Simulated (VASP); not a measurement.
# OsPd15: core-level shifts, part 3 of 3

Which atoms of OsPd15 bind their core electrons more tightly, and does the hole change the order?

VASP 6.6.1, plane waves and PAW; the level of theory is named at each step.

So far. Step 2 (Relaxation): At PBE, with these data sets, the largest force is down to 0.040 eV/Å. Step 4 (Core hole, atom Pd1): This is the reference for holes on Pd.

## Step 5: Core hole, atom Pd11

Level of this step: final-state core hole with the electron kept at the Fermi level, PBE; plane waves and PAW (Pd, Pd, Os) (VASP).

The same hole on the next atom.

INCAR

```
SYSTEM = OsPd15
PREC = Normal
ENCUT = 330
EDIFF = 1E-05
NELM = 120
ISMEAR = 0
SIGMA = 0.1
LREAL = Auto
ALGO = Fast
GGA = PE
NBANDS = 97
LASPH = .TRUE.
LWAVE = .FALSE.
LCHARG = .FALSE.
KPAR = 8
ICORELEVEL = 2
CLNT = 1
CLN = 3
CLL = 2
CLZ = 1
ISIF = 0
```

POSCAR

```
OsPd15
1.0
   -7.8692044054      0.0000000000      0.0000000000
    5.9019033041     -5.9019033041      3.9346022027
    7.8692044054      7.8692044054      0.0000000000
Pd Pd Os
1 14 1
Direct
    0.5000000000      0.5000000000      0.6291069941
    0.9830632845      0.4954179875      0.1165316422
    0.0000000000      0.5000000000      0.3750000000
    0.0169367155      0.5045820125      0.6334683578
    0.0000000000      0.5000000000      0.8750000000
    0.9998880031      0.9962661254      0.0015715853
    0.9998880031      0.9962661254      0.2483164178
    0.0001119969      0.0037338746      0.5016835822
    0.0001119969      0.0037338746      0.7484284147
    0.5000000000      0.5000000000      0.1208930059
    0.5000000000      0.5000000000      0.3750000000
    0.5000000000      0.0000000000      0.0005638081
    0.5000000000      0.0000000000      0.2529596269
    0.5000000000      0.0000000000      0.4970403731
    0.5000000000      0.0000000000      0.7494361919
    0.5000000000      0.5000000000      0.8750000000
```

KPOINTS

```
Automatic mesh
0
Gamma
8 5 8
0 0 0
```

Potentials, in the order of the species: Pd, Pd and Os (PBE family, release 64).

Started as:

```bash
mpirun -np 8 vasp_std
```

What it wrote:

```text
[... set-up lines as in an earlier step ...]
 entering main loop
       N       E                     dE             d eps       ncg     rms          rms(c)
DAV:   1     0.689811740301E+03    0.68981E+03   -0.61061E+04 18138   0.112E+03
DAV:   2    -0.209129995028E+03   -0.89894E+03   -0.85039E+03 19059   0.312E+02
DAV:   3    -0.245056267323E+03   -0.35926E+02   -0.33412E+02 20003   0.647E+01
DAV:   4    -0.245767589501E+03   -0.71132E+00   -0.70849E+00 19561   0.101E+01
[...]
RMM:  18    -0.235367233175E+03    0.16985E-03   -0.24932E-04 18855   0.496E-02    0.565E-02
RMM:  19    -0.235367207426E+03    0.25749E-04   -0.63414E-05 16140   0.270E-02    0.269E-02
RMM:  20    -0.235367206806E+03    0.62030E-06   -0.18581E-05 11745   0.131E-02
   1 F= -.23536721E+03 E0= -.23529492E+03  d E =-.144582E+00
```

The job ended after 2.9 min (8 MPI ranks of Intel Xeon 6975P-C (Granite Rapids), shared host; peak memory 6.3 GiB; 23 min of CPU time).

OUTCAR, selected parts (step 5):

```text
 POSITION                                       TOTAL-FORCE (eV/Angst)
 -----------------------------------------------------------------------------------
      3.96692      1.99962      1.96730        -0.461983     -0.461983      0.000000
     -3.89501     -2.00690      1.94927         0.019721     -0.011047     -0.043227
      5.90190     -0.00000      1.96730         0.127231     -0.138743      0.001341
      7.82961      2.00690      1.98533        -0.011047      0.019721      0.043227
      9.83651      3.93460      1.96730        -0.138743      0.127231     -0.001341
     -1.97609     -5.86750      3.91991         0.119390      0.037792      0.057062
     -0.03440     -3.92581      3.91991        -0.105038     -0.072737     -0.103800
      3.96901      3.92581      0.01469         0.037792      0.119390     -0.057062
      5.91069      5.86750      0.01469        -0.072737     -0.105038      0.103800
     -0.03232     -1.99962      1.96730         0.015252      0.015252      0.000000
      1.96730     -0.00000      1.96730        -0.134483     -0.134483      0.000000
     -3.93017      0.00444      0.00000        -0.125211     -0.125211      0.000000
     -1.94401      1.99059      0.00000         0.126277      0.126277      0.000000
     -0.02329      3.91131      0.00000        -0.088520     -0.088520      0.000000
      1.96286      5.89747      0.00000         0.062455      0.062455      0.000000
      5.90190      3.93460      1.96730         0.629643      0.629643      0.000000
 -----------------------------------------------------------------------------------
    total drift:                                0.005805      0.006049     -0.000006

  FREE ENERGIE OF THE ION-ELECTRON SYSTEM (eV)
  ---------------------------------------------------
  free  energy   TOTEN  =      -235.3672068059 eV

  energy  without entropy=     -235.2226247835  energy(sigma->0) =     -235.29491579

[... 2 parts as in an earlier step ...]

[... 1 further part left out ...]
[key lines of the parts left out:]
E-fermi :   9.2542
```

Against the hole on Pd1 the energy differs by +0.04 eV.

## Step 6: Core hole, atom Pd13

The same hole on the next atom.

INCAR is that of step 5.

Edit POSCAR of step 5 so:

```diff
@@ -8,3 +8,3 @@
 Direct
-    0.5000000000      0.5000000000      0.6291069941
+    0.5000000000      0.0000000000      0.2529596269
     0.9830632845      0.4954179875      0.1165316422
@@ -19,4 +19,4 @@
     0.5000000000      0.5000000000      0.3750000000
+    0.5000000000      0.5000000000      0.6291069941
     0.5000000000      0.0000000000      0.0005638081
-    0.5000000000      0.0000000000      0.2529596269
     0.5000000000      0.0000000000      0.4970403731
```

KPOINTS is that of step 5.

Started as:

```bash
mpirun -np 8 vasp_std
```

What it wrote:

```text
[... set-up lines as in an earlier step ...]
 entering main loop
       N       E                     dE             d eps       ncg     rms          rms(c)
DAV:   1     0.689669284867E+03    0.68967E+03   -0.61064E+04 18138   0.112E+03
DAV:   2    -0.208587968831E+03   -0.89826E+03   -0.85011E+03 19024   0.312E+02
DAV:   3    -0.244769940228E+03   -0.36182E+02   -0.33596E+02 20024   0.649E+01
DAV:   4    -0.245484695503E+03   -0.71476E+00   -0.71159E+00 19674   0.100E+01
[...]
RMM:  18    -0.235224329494E+03    0.72230E-04   -0.37948E-04 19016   0.610E-02    0.108E-01
RMM:  19    -0.235224256437E+03    0.73058E-04   -0.82946E-05 18560   0.299E-02    0.340E-02
RMM:  20    -0.235224252209E+03    0.42280E-05   -0.26383E-05 12530   0.173E-02
   1 F= -.23522425E+03 E0= -.23515492E+03  d E =-.138668E+00
```

It took 2.8 min on 8 MPI ranks; peak memory 6.3 GiB; 22 min of CPU time.

Parts of OUTCAR (step 6):

```text
 POSITION                                       TOTAL-FORCE (eV/Angst)
 -----------------------------------------------------------------------------------
     -1.94401      1.99059      0.00000        -0.366832     -0.366832      0.000000
     -3.89501     -2.00690      1.94927         0.005958      0.039724     -0.189134
      5.90190     -0.00000      1.96730         0.005698     -0.097344      0.099614
      7.82961      2.00690      1.98533         0.039724      0.005958      0.189134
      9.83651      3.93460      1.96730        -0.097344      0.005698     -0.099614
     -1.97609     -5.86750      3.91991         0.120495     -0.044137      0.012167
     -0.03440     -3.92581      3.91991         0.011156     -0.057098     -0.020721
      3.96901      3.92581      0.01469        -0.044137      0.120495     -0.012167
      5.91069      5.86750      0.01469        -0.057098      0.011156      0.020721
     -0.03232     -1.99962      1.96730        -0.009248     -0.009248      0.000000
      1.96730     -0.00000      1.96730         0.027080      0.027080      0.000000
      3.96692      1.99962      1.96730        -0.047447     -0.047447      0.000000
     -3.93017      0.00444      0.00000        -0.101203     -0.101203      0.000000
     -0.02329      3.91131      0.00000        -0.027234     -0.027234      0.000000
      1.96286      5.89747      0.00000         0.017773      0.017773      0.000000
      5.90190      3.93460      1.96730         0.522658      0.522658      0.000000
 -----------------------------------------------------------------------------------
    total drift:                                0.008206      0.008399      0.000017

  FREE ENERGIE OF THE ION-ELECTRON SYSTEM (eV)
  ---------------------------------------------------
  free  energy   TOTEN  =      -235.2242522087 eV

  energy  without entropy=     -235.0855839657  energy(sigma->0) =     -235.15491809

[... 2 parts as in an earlier step ...]

[... 1 further part left out ...]
[key lines of the parts left out:]
E-fermi :   9.2480
```

Against the hole on Pd1 the energy differs by +0.18 eV.

## Step 7: Summary

This step: core-level shifts, PBE; plane waves and PAW (VASP 6.6.1).

No new run; the numbers come from the runs before.

A positive shift is a higher binding energy. Cost is wall time times ranks on a shared host. Core-level shifts:

| atom | region | shell | Kohn-Sham level below the Fermi level (eV) | initial-state shift (eV) | final-state shift (eV) | shifts are from | cost (core minutes) |
| --- | --- | --- | --- | --- | --- | --- | --- |
| Pd1 |  | 3d | 324.8 | 0 | 0 | Pd1 | 23.47 |
| Pd11 |  | 3d | 324.7 | -0.0167 | 0.04346 | Pd1 | 22.8 |
| Pd13 |  | 3d | 324.9 | 0.1842 | 0.1835 | Pd1 | 22.53 |

## Step 8: Summary of results

| Item | Value |
| --- | --- |
| Pd11 3d, from Pd1 | initial state -0.02 eV, final state +0.04 eV |
| Pd13 3d, from Pd1 | initial state +0.18 eV, final state +0.18 eV |

What this shows: Against Pd1, Pd11 is shifted by -0.02 eV in the initial state and by +0.04 eV with the hole; against Pd1, Pd13 is shifted by +0.18 eV in the initial state and by +0.18 eV with the hole (energies extrapolated to zero smearing). Only these atoms were given a hole, so other sites aren't ranked. The difference of the two pictures holds the screening of the hole, but also the cell's limits: holes repeat 4.8 Å apart, and the electron from the core stays in the cell, where it moves the Fermi energy by -0.03 to -0.03 eV; that is about as much as the final-state shift of Pd11, or more, so there size and sign aren't settled. Cell size, mesh and smearing weren't varied between the hole runs. The other core electrons are frozen, spin-orbit splitting and multiplets are absent, and only shifts between atoms of one element are meaningful. Not tabulated here, as repeats of values shown or as unfit to read for their mesh, reference level or band range: core levels (core hole).

[Lines on the potential files, build, host, timing and source positions are cut from VASP's logs without a mark.]

[Logs are printed without paths, hosts, clocks, repeated set-up lines and the standing remarks that a program may print on its own settings, such as how far it seeks lower states.]

[Hosts, paths, dates, database ids (printed as entryN), source tags and the programs' standing remarks are cut or masked in the printed files.]
